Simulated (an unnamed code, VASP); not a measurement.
**Cross-check of ZrSnSe2S2 (1T-ZrSSe under 1T-SnSSe, AA') between VASP and the unnamed code**

Aim: how closely do two programs agree when they are given the same cell, functional and k mesh? Of the first pair: The structure shown is the start of the unnamed-code relaxation below; VASP solves that cell, so the two are compared at the walk's first step.

Main program and level: unnamed code; plane waves, with VASP 6.6.1 beside it; PBE with D3(BJ).

## 1. Set-up

The cell holds 6 atoms: 2 Se, 1 Zr, 2 S and 1 Sn. Cell: a = 3.763 Å, b = 3.763 Å, c = 47.800 Å, α = 90.0°, β = 90.0°, γ = 120.0°. Vacuum lies along c.

## 2. The unnamed code: relaxation, PBE with D3(BJ)

The unnamed code runs on its default PAW (the set named soft_2) files.

The two programs are compared at the cell with which this relaxation starts, whose forces are those of its first step.

input.yaml

```yaml
crystal:
  lattice:
    - [3.7625, 0.0, 0.0]
    - [-1.88125, 3.2584205817, 0.0]
    - [0.0, 0.0, 47.8001287997]
  atoms:
    - { symbol: Se, position: [0.6666666667, 0.3333333333, 0.4121327807] }
    - { symbol: Zr, position: [0.0, 0.0, 0.4492598924] }
    - { symbol: S, position: [0.3333333333, 0.6666666667, 0.4812174853] }
    - { symbol: Se, position: [0.6666666667, 0.3333333333, 0.5450248448] }
    - { symbol: Sn, position: [0.3333333333, 0.6666666667, 0.5691554038] }
    - { symbol: S, position: [0.0, 0.0, 0.5878672193] }
  periodic: [true, true, false]
kpoints:
  mp_grid: { grid: [12, 12, 1] }
hamiltonian:
  xc: pbe
  dispersion: d3bj
scf:
  occupations: { method: fermi_dirac, width: 0.05 }
  convergence: { dr2_threshold: 1.0e-09 }
relax:
  f_tol: 0.004
  max_steps: 90
  cell: {}
output:
  write_potential: true
  write_density: true
  volumetric_format: npy
```

Command:

```console
$ dft run input.yaml --threads 2 --pin off --max-ram 3072MiB --backend cpu --events-out ev --progress --plain --runs-dir out
```

Numbers of over 12 decimals in the logs are rounded to 6 here.

Log:

```text
Warning: relax.cell: scf.convergence.dr2_threshold = 1e-9 eV is looser than the 1.7721869096e-10 eV advised for a relaxation that steers and ends on the stress (1e-10 eV for each atom of the cell: 6, times the square of relax.cell.stress_2d_tol = 0.05 N/m over 18.4 Å (the atoms' height at the walk's start and 5 Å past either face), 2.717e-2 GPa, over a crystal's default 0.05). What an SCF threshold leaves in a stress goes as its square root, and in the free energy as the threshold itself, and one threshold admits the most on a small cell: [figures from the program's tests cut] Set scf.convergence.dr2_threshold to 1.7721869096e-10 eV or tighter. [rest of the remark cut]
Engine: dft, x86_64-unknown-linux-gnu
Pseudopotentials: kind: paw
Pseudopotential: Se, paw, valence charge 16, recommended cutoff 420 eV (normal), Se.paw
Pseudopotential: Zr, paw, valence charge 12, recommended cutoff 420 eV (normal), Zr.paw
Pseudopotential: S, paw, valence charge 6, recommended cutoff 420 eV (normal), S.paw
Pseudopotential: Sn, paw, valence charge 14, recommended cutoff 420 eV (normal), Sn.paw
Functional definition: PBE
  parameter kappa = 0.804
  parameter beta = 0.066725
  exchange = pbe_x(kappa = kappa, mu = beta*pi^2/3)
  correlation = pbe_c(beta = beta)
Crystal: 6 atoms, lattice volume = 586.020 Å³
Basis set: ecut = 420 eV, 11475 PW (Γ), exchange–correlation on 54×54×640 points (8 copies of the dense FFT grid, shifted against one another)
Bands: 42, of which v1, the nominal top of the filled ones, is band 35 counted from 1 (34 counted from 0)
Symmetry: 6 space group operations
Space group: P3m1 (ITA 156), of the structure as read, at distance tolerance 8.4e-5 Å
k-points: 19 of 144 (time reversal used)
Non-local potential: Se, projectors of the file, l = 0: 2, l = 1: 2, l = 2: 3, l = 3: 1
Non-local potential: Zr, projectors of the file, l = 0: 3, l = 1: 2, l = 2: 2, l = 3: 2
Non-local potential: S, projectors of the file, l = 0: 2, l = 1: 2, l = 2: 2
Non-local potential: Sn, projectors of the file, l = 0: 2, l = 1: 2, l = 2: 2, l = 3: 2
PAW form: soft (Blöchl's): semilocal exchange-correlation on the pseudo side does not see the compensation charge
PAW one-centre angular grid: Se, 590 points (default); XC on 64 Gauss nodes
PAW one-centre angular grid: Zr, 590 points (default); XC on 64 Gauss nodes
PAW one-centre angular grid: S, 110 points (default); XC on 64 Gauss nodes
PAW one-centre angular grid: Sn, 590 points (default); XC on 64 Gauss nodes
Initial density: superposition of atomic densities (neutral atoms: chi_scale 0, normalization atom), corrected by the library's trained network
Initial wavefunctions: pseudopotential atomic-orbital guess
Functional: x = pbe(κ = 0.804, μ = 0.219515), c = pbe(β = 0.066725)
SCF iter   1: F=—  HF=-22954.483680 eV  |F-HF|=—  |Δ(HF+E_count)|=         —  Δρ=1.70e-3  dr2=8.67e-2  ethr=1.77e-3  ⟨swp⟩=17.0  Hψ=5312  notcnv=0
preconditioner: auto → Resta (q_TF=auto, 1.915 Å⁻¹)  ε∞=2.1  [insulator: Δε(μ)=0.444 eV  Ē_g=8.458 eV  σ=0.050 eV  W_gap=0.97  n_scr=28 (ndim 8)  ℏωp=8.7 eV  f_vac=0.747  D(μ)=0.02/eV (n_scr^D=0)  ε∞_Penn≈2.1  vacuum switching on, ρ_ref=5.2e-3 e/Å³]
SCF iter   2: F=—  HF=-22954.479158 eV  |F-HF|=—  |Δ(HF+E_count)|=   4.52e-3  Δρ=1.55e-3  dr2=1.10e-1  ethr=1.24e-4  ⟨swp⟩=4.2  Hψ=1844  notcnv=0  defer=28
preconditioner: auto → LDOS  [insulator: Δε(μ)=0.315 eV  Ē_g=8.370 eV  σ=0.050 eV  W_gap=0.91  n_scr=28 (ndim 8)  ℏωp=8.7 eV  f_vac=0.748  D(μ)=0.07/eV (n_scr^D=2)  ε∞_Penn≈2.1  β→1.0]
SCF iter   3: F=—  HF=-22954.476379 eV  |F-HF|=—  |Δ(HF+E_count)|=   2.78e-3  Δρ=1.14e-3  dr2=4.46e-2  ethr=1.24e-4  ⟨swp⟩=3.2  Hψ=1259  notcnv=0  defer=27
SCF iter   4: F=—  HF=-22954.469930 eV  |F-HF|=—  |Δ(HF+E_count)|=   6.45e-3  Δρ=4.14e-4  dr2=4.37e-3  ethr=6.37e-5  ⟨swp⟩=2.9  Hψ=1273  notcnv=0  defer=26
SCF iter   5: F=—  HF=-22954.469247 eV  |F-HF|=—  |Δ(HF+E_count)|=   6.83e-4  Δρ=9.95e-5  dr2=4.82e-4  ethr=6.24e-6  ⟨swp⟩=2.9  Hψ=1167  notcnv=0  defer=26
SCF iter   6: F=—  HF=-22954.469196 eV  |F-HF|=—  |Δ(HF+E_count)|=   5.07e-5  Δρ=3.58e-5  dr2=2.71e-5  ethr=6.88e-7  ⟨swp⟩=3.1  Hψ=1300  notcnv=0  defer=26
SCF iter   7: F=—  HF=-22954.469178 eV  |F-HF|=—  |Δ(HF+E_count)|=   1.86e-5  Δρ=2.13e-5  dr2=7.51e-6  ethr=3.87e-8  ⟨swp⟩=3.1  Hψ=1652  notcnv=0  defer=26
[...]
Crystal: 6 atoms, lattice volume = 572.645 Å³
iter 1 solved again at ethr=1.20e-6 eV; its pass at ethr=3.10e-3 eV (dr2=8.43e-4 eV) is discarded
SCF iter   1: F=—  HF=-22957.508720 eV  |F-HF|=—  |Δ(HF+E_count)|=         —  Δρ=4.31e-4  dr2=8.66e-4  ethr=1.20e-6  ⟨swp⟩=3.2  Hψ=4735  notcnv=0
preconditioner: auto → Resta (q_TF=auto, 1.922 Å⁻¹)  ε∞=2.1  [insulator: Δε(μ)=0.677 eV  Ē_g=8.234 eV  σ=0.050 eV  W_gap=1.00  n_scr=28 (ndim 8)  ℏωp=8.8 eV  f_vac=0.737  D(μ)=0.00/eV (n_scr^D=0)  ε∞_Penn≈2.1  vacuum switching on, ρ_ref=4.9e-3 e/Å³]
SCF iter   2: F=—  HF=-22957.508695 eV  |F-HF|=—  |Δ(HF+E_count)|=   2.47e-5  Δρ=2.12e-4  dr2=7.99e-4  ethr=1.20e-6  ⟨swp⟩=2.7  Hψ=1100  notcnv=0
[...]
SCF iter   7: F=—  HF=-22957.508640 eV  |F-HF|=—  |Δ(HF+E_count)|=   7.90e-5  Δρ=3.13e-6  dr2=7.92e-8  ethr=1.57e-9  ⟨swp⟩=2.8  Hψ=1255  notcnv=0
SCF iter   8: F=—  HF=-22957.508640 eV  |F-HF|=—  |Δ(HF+E_count)|=   2.96e-8  Δρ=7.85e-7  dr2=8.89e-9  ethr=1.13e-10  ⟨swp⟩=3.1  Hψ=1373  notcnv=0
SCF iter   9: F=-22957.508640 eV  HF=-22957.508640 eV  |F-HF|=2.41e-9  |Δ(HF+E_count)|=   4.32e-9  Δρ=2.62e-7  dr2=6.00e-10  ethr=1.43e-12  ⟨swp⟩=10.6  Hψ=6637  notcnv=0
SCF 8 converged in 9 iterations: F = -22957.508640 eV  dr2 = 6.00e-10
relax step   8: F+E_penalty+E_count = -22957.50864013 eV  Δ(F+E_penalty+E_count) = -8.421e-5 eV  max|allowed force component| = 2.120e-3 eV/Å  Δτ_max = 0.0120 Å  P = +0.011 N/m  Ω = 572.645 Å³  energy of the carried Pulay correction = +9.144e-4 eV  fix = [c, alpha, beta]  reactions: c +0.000 N/m  (9 SCF iters, accepted)
Basis set: ecut = 420 eV, 11235 PW (Γ), exchange–correlation on 50×50×640 points (8 copies of the dense FFT grid, shifted against one another)
Initial wavefunctions: pseudopotential atomic-orbital guess (no wavefunctions were taken with the density)
iter 1 solved again at ethr=1.29e-7 eV; its pass at ethr=3.10e-3 eV (dr2=9.03e-5 eV) is discarded
SCF iter   1: F=—  HF=-22957.508034 eV  |F-HF|=—  |Δ(HF+E_count)|=         —  Δρ=1.08e-5  dr2=8.92e-8  ethr=1.29e-7  ⟨swp⟩=6.2  Hψ=8578  notcnv=0
preconditioner: auto → Resta (q_TF=auto, 1.922 Å⁻¹)  ε∞=2.1  [insulator: Δε(μ)=0.681 eV  Ē_g=8.234 eV  σ=0.050 eV  W_gap=1.00  n_scr=28 (ndim 8)  ℏωp=8.8 eV  f_vac=0.736  D(μ)=0.00/eV (n_scr^D=0)  ε∞_Penn≈2.1  vacuum switching on, ρ_ref=4.9e-3 e/Å³]
SCF iter   2: F=—  HF=-22957.508088 eV  |F-HF|=—  |Δ(HF+E_count)|=   5.38e-5  Δρ=5.43e-6  dr2=2.53e-8  ethr=1.27e-10  ⟨swp⟩=4.7  Hψ=2400  notcnv=0
SCF iter   3: F=—  HF=-22957.508088 eV  |F-HF|=—  |Δ(HF+E_count)|=   7.64e-8  Δρ=1.51e-6  dr2=2.28e-8  ethr=3.62e-11  ⟨swp⟩=3.0  Hψ=1423  notcnv=0
SCF iter   4: F=—  HF=-22957.508088 eV  |F-HF|=—  |Δ(HF+E_count)|=   2.34e-9  Δρ=7.59e-7  dr2=1.48e-8  ethr=3.26e-11  ⟨swp⟩=2.4  Hψ=1076  notcnv=0
SCF iter   5: F=—  HF=-22957.508088 eV  |F-HF|=—  |Δ(HF+E_count)|=    0.00e0  Δρ=3.47e-7  dr2=1.33e-9  ethr=2.12e-11  ⟨swp⟩=2.3  Hψ=1035  notcnv=0
SCF iter   6: F=-22957.508088 eV  HF=-22957.508088 eV  |F-HF|=3.64e-10  |Δ(HF+E_count)|=  1.31e-10  Δρ=1.08e-7  dr2=9.12e-11  ethr=1.43e-12  ⟨swp⟩=15.6  Hψ=5928  notcnv=0
SCF 9 converged in 6 iterations: F = -22957.508088 eV  dr2 = 9.12e-11
relax step   9: F+E_penalty+E_count = -22957.50808770 eV  Δ(F+E_penalty+E_count) = +5.524e-4 eV  max|allowed force component| = 2.342e-3 eV/Å  Δτ_max = 0.0000 Å  P = -0.010 N/m  Ω = 572.645 Å³  fix = [c, alpha, beta]  reactions: c -0.000 N/m  stress off target by 1.04e-2 N/m on what of the cell is left free  SCF on the basis re-selected at this cell (its energy is not comparable with the rows above)  (6 SCF iters)
basis re-selected at this cell: Δ(F+E_penalty+E_count) = +5.524e-4 eV, ΔP = -0.021 N/m vs the last step (what re-selecting the basis moved, of the pressure what is left beyond the Pulay correction that the steps carried, after the strain that the cell walked since its last selection, with what the two solves' SCF thresholds leave and, on support functions, any second-order correction that the steps lacked; it is no measure of the basis error at this ecutwfc). The dense FFT grid was sized anew with the basis: this SCF ran on 25×25×320 points, the steps before it on 27×27×320, so part of this shift can come from that change (see relax.cell in the input reference). [rest of the remark cut]
SCF converged after 6 iterations
Free energy (F): -22957.508088 eV
Harris-Foulkes:  -22957.508088 eV  (|F-HF|=3.64e-10)
Internal energy: -22957.508038 eV  (E = F + TS)
E sigma→0 (E₀):  -22957.508063 eV
Entropy (-TS):   -0.000050 eV (-0.008 meV/atom)
Fermi energy:    -5.659954 eV
--- Per-component energies (eV) ---
  E_band       = -1990.728620
  E_kinetic    = 971.030891
  E_local      = -312109.138308  (includes V_loc(G=0)·N_el)
  E_nonlocal   = -1087.461974
  E_hartree    = 155453.571504
  E_xc         = -946.187999
  E_vxc        = -657.680053  (∫ρ·V_xc dr)
  E_paw        = -12118.016555  (= ΣΔE_a)
  E_vpaw       = -14.621622  (= ΣTr[D̂ρ^β])
  E_aug_tail   = -0.001169  (compensation charges beyond the density's cutoff)
  E_ewald      = 146880.522359
  E_disp       = -1.826786  (pairwise vdW)
  E_smearing   = -0.000050  (= −TS)
  E_closure    = -0.000000  (closes the sum)
  Σ components = -22957.508088   (vs F -22957.508088, Δ=0.00e0)
--- Forces (eV/Å), atoms counted from 1 ---
  atom   1  Se     0.00000000     0.00000000    -0.00030282
  atom   2  Zr     0.00000000    -0.00000000     0.00128797
  atom   3  S      0.00000000    -0.00000000    -0.00193183
  atom   4  Se     0.00000000     0.00000000    -0.00013783
  atom   5  Sn     0.00000000     0.00000000    -0.00125432
  atom   6  S      0.00000000    -0.00000000     0.00234240
  max |Σ_I F_I| component: 3.57e-6 eV/Å
--- 2D stress c σ (N/m, compression-positive) ---
       -0.010372      -0.000000      -0.000000
       -0.000000      -0.010372      -0.000000
       -0.000000      -0.000000      -0.000000
  P = ½ c Tr σ = -0.0104 N/m
--- Band table (eV; the first three rows and the last of 19) ---
  k-point 0: bands = [... 31 lower, -6.1815, -6.1815, -5.9755, -5.9755, -4.7237, -4.7237, -4.3166, -3.7719, ... 3 higher]
  k-point 1: bands = [... 31 lower, -6.5360, -6.4247, -6.2738, -6.1316, -4.6486, -4.4536, -4.0530, -3.6066, ... 3 higher]
  k-point 2: bands = [... 31 lower, -7.3413, -6.6223, -6.4904, -6.2391, -4.7367, -3.9770, -3.7889, -3.4654, ... 3 higher]
  k-point 18: bands = [... 31 lower, -7.9772, -7.9673, -7.2439, -7.1237, -4.1781, -3.9917, -3.4786, -3.1763, ... 3 higher]
  the weakly bound empty levels are not read free of the cell's end (no_gap_told)
--- Relaxed structure (8 steps of the walk, 8 accepted, 1 SCFs on fresh bases) ---
  F+E_penalty+E_count = -22957.50808770 eV   max|allowed force component| = 2.342e-3 eV/Å   (the final SCF, on the basis selected at the relaxed cell)
  cell:  # Å, volume = 572.6447 Å³
    - [3.719313, 0, 0]
    - [-1.859657, 3.221020, 0]
    - [0, 0, 47.8001287997]
  atoms:
    - { symbol: Se, position: [0.666667, 0.333333, 0.412669] }
    - { symbol: Zr, position: [0, 0, 0.446953] }
    - { symbol: S, position: [0.333333, 0.666667, 0.476048] }
    - { symbol: Se, position: [0.666667, 0.333333, 0.536723] }
    - { symbol: Sn, position: [0.333333, 0.666667, 0.570758] }
    - { symbol: S, position: [0, 0, 0.601507] }
```

Wall time 12 min (2 threads of Intel Xeon at 2.50GHz (Skylake/Cascade Lake), shared host); peak memory 1 GiB.

The column dr2 measures how far the density is from self-consistency, as an energy; F and HF (Harris–Foulkes) agree once it is small.

(Part 1 of 2 ends here.)

[Lines on the potential files, build, host, timing and source positions are cut from VASP's logs without a mark.]

[Logs are printed without paths, hosts, clocks, repeated set-up lines and the standing remarks that a program may print on its own settings, such as how far it seeks lower states.]

[Hosts, paths, dates, database ids (printed as entryN), source tags and the programs' standing remarks are cut or masked in the printed files.]

[VASP runs that did not converge can be left out without a line of their own.]
